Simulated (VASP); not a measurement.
Calculation: LDA (Ceperley-Alder, Perdew-Zunger), VASP's LDA PAW potentials (set 64) (plane waves; VASP).

VASP ran on this input.

### INCAR
```
SYSTEM = Mg
PREC = Accurate
ENCUT = 210
EDIFF = 1E-6
NELM = 100
ALGO = Normal
LREAL = .FALSE.
LASPH = .TRUE.
ISMEAR = 1
SIGMA = 0.1
LWAVE = .FALSE.
LCHARG = .FALSE.
ISIF = 3
IBRION = 2
NSW = 50
EDIFFG = -0.01
```

**KPOINTS**
```
Automatic mesh
0
Gamma
4 4 4
0.5 0.5 0.5
```

**POSCAR**
```
Mg
1
    3.1720200000     0.0000000000     0.0000000000
   -1.5860100000     2.7470500000     0.0000000000
    0.0000000000     0.0000000000     5.1412000000
Mg
2
Direct
  0.3401290000   0.6713730000   0.2486100000
  0.6598710000   0.3286270000   0.7513900000
```

POTCAR, in this order: Mg (LDA.64 set). Program: vasp_std.

The resulting files:

### OSZICAR
```
       N       E                     dE             d eps       ncg     rms          rms(c)
DAV:   1    -0.228772522588E+01   -0.22877E+01   -0.79824E+02  1182   0.228E+02
DAV:   2    -0.360827905868E+01   -0.13206E+01   -0.12538E+01  1542   0.175E+01
DAV:   3    -0.361530193982E+01   -0.70229E-02   -0.70226E-02  1542   0.168E+00
DAV:   4    -0.361531653333E+01   -0.14594E-04   -0.14593E-04  1620   0.623E-02
DAV:   5    -0.361531656250E+01   -0.29165E-07   -0.29244E-07  1524   0.172E-03    0.966E-01
DAV:   6    -0.360389327045E+01    0.11423E-01   -0.79471E-04  1320   0.194E-01    0.614E-01
DAV:   7    -0.359462288263E+01    0.92704E-02   -0.23884E-03  1230   0.355E-01    0.315E-02
DAV:   8    -0.359460971527E+01    0.13167E-04   -0.62706E-05  1740   0.404E-02    0.110E-02
DAV:   9    -0.359460774429E+01    0.19710E-05   -0.22550E-06  1386   0.104E-02    0.271E-03
DAV:  10    -0.359460772537E+01    0.18917E-07   -0.23968E-07   714   0.226E-03
   1 F= -.35946077E+01 E0= -.35947296E+01  d E =-.359461E+01
       N       E                     dE             d eps       ncg     rms          rms(c)
DAV:   1    -0.361091557280E+01   -0.16308E-01   -0.70184E-02  1644   0.159E+00    0.878E-02
DAV:   2    -0.361077088935E+01    0.14468E-03   -0.26833E-04  1356   0.113E-01    0.559E-02
DAV:   3    -0.361065942304E+01    0.11147E-03   -0.45811E-05  1614   0.311E-02    0.352E-03
DAV:   4    -0.361065837271E+01    0.10503E-05   -0.50465E-06  1362   0.113E-02    0.109E-03
DAV:   5    -0.361065831104E+01    0.61675E-07   -0.96468E-08   708   0.234E-03
   2 F= -.36106583E+01 E0= -.36107853E+01  d E =-.160506E-01
       N       E                     dE             d eps       ncg     rms          rms(c)
DAV:   1    -0.361182167369E+01   -0.11633E-02   -0.71476E-03  1638   0.510E-01    0.273E-02
DAV:   2    -0.361180728429E+01    0.14389E-04   -0.25766E-05  1374   0.353E-02    0.174E-02
DAV:   3    -0.361179630262E+01    0.10982E-04   -0.37939E-06  1572   0.926E-03    0.105E-03
DAV:   4    -0.361179620231E+01    0.10031E-06   -0.43416E-07   744   0.333E-03
   3 F= -.36117962E+01 E0= -.36119275E+01  d E =-.171885E-01
       N       E                     dE             d eps       ncg     rms          rms(c)
DAV:   1    -0.361179647911E+01   -0.17649E-06   -0.47795E-05  1632   0.417E-02    0.218E-03
DAV:   2    -0.361179638220E+01    0.96905E-07   -0.17122E-07   978   0.290E-03
   4 F= -.36117964E+01 E0= -.36119281E+01  d E =-.171887E-01
       N       E                     dE             d eps       ncg     rms          rms(c)
DAV:   1    -0.361197447767E+01   -0.17800E-03   -0.78187E-04  1500   0.160E-01    0.585E-03
DAV:   2    -0.361197337285E+01    0.11048E-05   -0.23679E-05  1488   0.318E-02    0.297E-03
DAV:   3    -0.361197298180E+01    0.39105E-06   -0.24392E-06  1368   0.633E-03
   5 F= -.36119730E+01 E0= -.36121082E+01  d E =-.176600E-03
       N       E                     dE             d eps       ncg     rms          rms(c)
DAV:   1    -0.361211096808E+01   -0.13760E-03   -0.28254E-03  1512   0.303E-01    0.112E-02
DAV:   2    -0.361210690628E+01    0.40618E-05   -0.84397E-05  1470   0.601E-02    0.574E-03
DAV:   3    -0.361210547487E+01    0.14314E-05   -0.89543E-06  1488   0.121E-02    0.215E-03
DAV:   4    -0.361210543753E+01    0.37337E-07   -0.47205E-07   774   0.501E-03
   6 F= -.36121054E+01 E0= -.36122508E+01  d E =-.309055E-03
       N       E                     dE             d eps       ncg     rms          rms(c)
DAV:   1    -0.361222419250E+01   -0.11872E-03   -0.68782E-04  1464   0.170E-01    0.639E-03
DAV:   2    -0.361222379325E+01    0.39925E-06   -0.12853E-05  1524   0.245E-02    0.370E-03
DAV:   3    -0.361222348347E+01    0.30978E-06   -0.13693E-06  1200   0.463E-03
   7 F= -.36122235E+01 E0= -.36123596E+01  d E =-.118046E-03
       N       E                     dE             d eps       ncg     rms          rms(c)
DAV:   1    -0.361227245536E+01   -0.48662E-04   -0.93222E-04  1470   0.198E-01    0.747E-03
DAV:   2    -0.361227193393E+01    0.52143E-06   -0.17601E-05  1512   0.287E-02    0.434E-03
DAV:   3    -0.361227151644E+01    0.41749E-06   -0.18631E-06  1326   0.541E-03
   8 F= -.36122715E+01 E0= -.36124010E+01  d E =-.166079E-03
       N       E                     dE             d eps       ncg     rms          rms(c)
DAV:   1    -0.361235147686E+01   -0.79543E-04   -0.54717E-04  1284   0.168E-01    0.468E-03
DAV:   2    -0.361235147668E+01    0.18089E-09   -0.68449E-06  1638   0.182E-02
   9 F= -.36123515E+01 E0= -.36124807E+01  d E =-.799602E-04
       N       E                     dE             d eps       ncg     rms          rms(c)
DAV:   1    -0.361240707864E+01   -0.55602E-04   -0.18138E-03  1290   0.306E-01    0.929E-03
DAV:   2    -0.361240714007E+01   -0.61426E-07   -0.21415E-05  1638   0.325E-02    0.559E-03
DAV:   3    -0.361240688667E+01    0.25340E-06   -0.19669E-06  1254   0.569E-03
  10 F= -.36124069E+01 E0= -.36125369E+01  d E =-.135370E-03
```

File OUTCAR:
```
------------------------ aborting loop because EDIFF is reached ----------------------------------------
  FORCE on cell =-STRESS in cart. coord.  units (eV):
  Direction    XX          YY          ZZ          XY          YZ          ZX
  --------------------------------------------------------------------------------------
  Total        0.0095664      0.0180647      0.0181529     -0.0070663     -0.0004418     -0.0009049
  in kB        0.3599958      0.6798002      0.6831185     -0.2659152     -0.0166255     -0.0340534
  external PRESSURE =       0.5743048 kB  Pullay stress =       0.0000000 kB
  volume of cell :       42.58
      direct lattice vectors                 reciprocal lattice vectors
     3.139986110  0.000595791  0.000127225     0.318437862  0.183854598 -0.000016141
    -1.569477492  2.718349507 -0.000009086    -0.000069793  0.367829986 -0.000007005
     0.000197945  0.000095017  4.987454484    -0.000008123 -0.000004020  0.200503083
 POSITION                                       TOTAL-FORCE (eV/Angst)
 -----------------------------------------------------------------------------------
      0.00123      1.81288      1.24725        -0.001855     -0.000976     -0.002211
      1.56947      0.90616      3.74033         0.001855      0.000976      0.002211
 -----------------------------------------------------------------------------------
    total drift:                                0.000000     -0.000000     -0.000000
  FREE ENERGIE OF THE ION-ELECTRON SYSTEM (eV)
  ---------------------------------------------------
  free  energy   TOTEN  =        -3.6124068867 eV

  energy  without entropy=       -3.6127969054  energy(sigma->0) =       -3.61253689

 reached required accuracy - stopping structural energy minimisation
```
(Selected blocks of OUTCAR.)

### CONTCAR
```
Mg
   1.00000000000000
     3.1399861095010202    0.0005957906926786    0.0001272249102507
    -1.5694774919261452    2.7183495072051325   -0.0000090855769263
     0.0001979447978538    0.0000950169583059    4.9874544839490911
  Mg
     2
Direct
     0.3336781467566518    0.6668212597218921    0.2500694769595663
     0.6663218532433481    0.3331787402781078    0.7499305230404336
```

At this cut-off the stress carries a Pulay error, which pulls relaxed volumes low. Energy and stress use the plane-wave basis of the starting cell.

The structure comes from a computed database's Mg entry; how it stands against other phases isn't given here. In the starting cell atoms are displaced from their ideal sites. This run relaxes it. Symmetry was kept, so distortions that lower it aren't found. The k-mesh is coarse (spacing up to 0.58 per Å, 2π included), so the numbers may not be converged in it. The run is one of a series of settings (EDIFFG = -0.01, ENCUT = 210, GGA removed, IBRION = 2, ISIF = 3, NSW = 50, KPOINTS 4×4×4 Γ-centred mesh shifted by (0.5, 0.5, 0.5), POTCAR Mg (LDA.64 set) against the base run), some of them coarse on purpose.
